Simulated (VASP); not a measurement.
## LaP in VASP 6.6.1, single-point calculation

INCAR

```
LCHARG = .FALSE.
NELECT = 17
LWAVE = .FALSE.
PREC = Accurate
LREAL = .FALSE.
GGA = PE
LASPH = .TRUE.
ISMEAR = -1
IBRION = -1
ENCUT = 520
EDIFF = 1E-7
NBANDS = 15
NSW = 0
NELM = 120
ISIF = 2
SIGMA = 0.02
```

KPOINTS

```
KPOINTS created by Atomic Simulation Environment
0
Gamma
6 6 6
0 0 0
```

POSCAR

```
La P
 1.0000000000000000
    -0.0663281797000000    3.3164089844000002    3.3164089844000002
     3.3164089844000002   -0.0663281797000000    3.3164089844000002
     3.2500808047000000    3.2500808047000000    0.0000000000000000
 La  P
   1   1
Cartesian
 -0.0000000000000000 -0.0000000000000000 -0.0265445434312248
  1.6250404023499998  1.6250404023499998  1.6847490356312247
```

The recommended PBE PAW datasets give the neutral cell 16 valence electrons.

Command

```
mpirun -np 1 vasp_std
```

OSZICAR

```
N       E                     dE             d eps       ncg     rms          rms(c)
DAV:   1     0.151855719261E+03    0.15186E+03   -0.57768E+03  1380   0.129E+03
DAV:   2     0.110437841501E+02   -0.14081E+03   -0.13068E+03  1730   0.199E+02
DAV:   3    -0.711576457989E+01   -0.18160E+02   -0.17744E+02  1956   0.113E+02
DAV:   4    -0.819939596767E+01   -0.10836E+01   -0.10007E+01  2614   0.202E+01
DAV:   5    -0.824516532092E+01   -0.45769E-01   -0.45292E-01  1877   0.389E+00    0.485E+00
DAV:   6    -0.730651472291E+01    0.93865E+00   -0.34147E+00  1968   0.677E+00    0.298E+00
DAV:   7    -0.730281285286E+01    0.37019E-02   -0.48092E-01  2389   0.506E+00    0.190E+00
DAV:   8    -0.730914368378E+01   -0.63308E-02   -0.13272E-01  2465   0.289E+00    0.437E-01
DAV:   9    -0.730763061327E+01    0.15131E-02   -0.10391E-02  2449   0.852E-01    0.375E-01
DAV:  10    -0.730693706866E+01    0.69354E-03   -0.74233E-03  2553   0.724E-01    0.130E-01
DAV:  11    -0.730706918515E+01   -0.13212E-03   -0.55428E-04  2277   0.170E-01    0.591E-02
DAV:  12    -0.730705328983E+01    0.15895E-04   -0.70177E-05  2406   0.794E-02    0.154E-02
DAV:  13    -0.730705863550E+01   -0.53457E-05   -0.31209E-05  2453   0.589E-02    0.861E-03
DAV:  14    -0.730705602554E+01    0.26100E-05   -0.80522E-06  2337   0.356E-02    0.267E-03
DAV:  15    -0.730705610207E+01   -0.76532E-07   -0.37461E-07  1938   0.425E-03
   1 F= -.73070561E+01 E0= -.73063403E+01  d E =-.143151E-02
```

From OUTCAR

```
k-points           NKPTS =     46   k-points in BZ     NKDIM =     46   number of bands    NBANDS=     15

   NELECT =      17.0000    total number of electrons

   dimension x,y,z NGX =    36 NGY =   36 NGZ =   36
   dimension x,y,z NGXF=    72 NGYF=   72 NGZF=   72

  energy-cutoff  :      520.00
  volume of cell :       72.92
      direct lattice vectors                 reciprocal lattice vectors
    -0.066328180  3.316408984  3.316408984    -0.147809296  0.147809296  0.150765482
     3.316408984 -0.066328180  3.316408984     0.147809296 -0.147809296  0.150765482
     3.250080805  3.250080805  0.000000000     0.153842329  0.153842329 -0.150765482

 k-points in reciprocal lattice and weights: KPOINTS created by Atomic Simulation Env
   0.00000000  0.00000000  0.00000000       0.005
   0.16666667  0.00000000  0.00000000       0.019
   0.33333333  0.00000000  0.00000000       0.019
   0.50000000  0.00000000  0.00000000       0.009
   0.16666667  0.16666667  0.00000000       0.009
   0.33333333  0.16666667  0.00000000       0.019
   0.50000000  0.16666667  0.00000000       0.019
  -0.33333333  0.16666667  0.00000000       0.019
   ...

 E-fermi :   5.4111

 k-point     1 :       0.0000    0.0000    0.0000
  band No.  band energies     occupation
      1     -28.0347      2.00000
      2     -11.7393      2.00000
      3     -11.7292      2.00000
      4     -11.7146      2.00000
      5      -5.0782      2.00000
      6       2.1035      2.00000
      7       2.1799      2.00000
      8       2.2652      2.00000
      9       5.0086      2.00000
     10       6.5801      0.00000
     11       6.5983      0.00000
     12       6.6886      0.00000
     13       6.7009      0.00000
     14       6.7160      0.00000
     15       6.9508      0.00000

 k-point     2 :       0.1667    0.0000    0.0000
  band No.  band energies     occupation
      1     -28.0311      2.00000
      2     -11.8227      2.00000
      3     -11.7407      2.00000
      4     -11.7242      2.00000
      5      -4.9139      2.00000
      6       1.9415      2.00000
      7       2.2745      2.00000
      8       2.3664      2.00000
      9       5.5575      0.00132
     10       6.2695      0.00000
     11       6.3414      0.00000
     12       6.6588      0.00000
     13       6.8431      0.00000
     14       6.8435      0.00000
     15       6.9674      0.00000

 k-point     3 :       0.3333    0.0000    0.0000
  band No.  band energies     occupation
      1     -28.0238      2.00000
      2     -11.9857      2.00000
      3     -11.7571      2.00000
      4     -11.7433      2.00000
      5      -4.6119      2.00000
      6       1.9333      2.00000
      7       2.4882      2.00000
      8       2.5417      2.00000
      9       6.0486      0.00000
     10       6.2133      0.00000
     11       6.3460      0.00000
     12       6.5875      0.00000
     13       6.8625      0.00000
     14       6.8684      0.00000
     15       6.9708      0.00000

 ...

  Total        6.9788996      6.9788996      6.9536856      0.2626282      0.0000000      0.0000000
  in kB      153.3334973    153.3334973    152.7795193      5.7702087      0.0000000      0.0000000
  external PRESSURE =     153.1488380 kB  Pullay stress =       0.0000000 kB

 POSITION                                       TOTAL-FORCE (eV/Angst)
 -----------------------------------------------------------------------------------
      3.25008      3.25008      6.60627         0.000000      0.000000      0.027297
      1.62504      1.62504      1.68475         0.000000      0.000000     -0.027297
 -----------------------------------------------------------------------------------
    total drift:                                0.000000      0.000000     -0.000085

  FREE ENERGIE OF THE ION-ELECTRON SYSTEM (eV)
  ---------------------------------------------------
  free  energy   TOTEN  =        -7.3070561021 eV

  energy  without entropy=       -7.3056245876  energy(sigma->0) =       -7.30634034
```

It converged. Results: pressure 15.3 GPa; largest force 0.03 eV/Å.

The cell is charged and sits in a uniform background.

On sound settings PBE gives a gap of 1.52 eV on its mesh and a pressure of -0.3 GPa for the intended cell.

The run took about 50 s on one core of a shared host (Intel Xeon Platinum 8488C) and held 0.23 GiB at most.
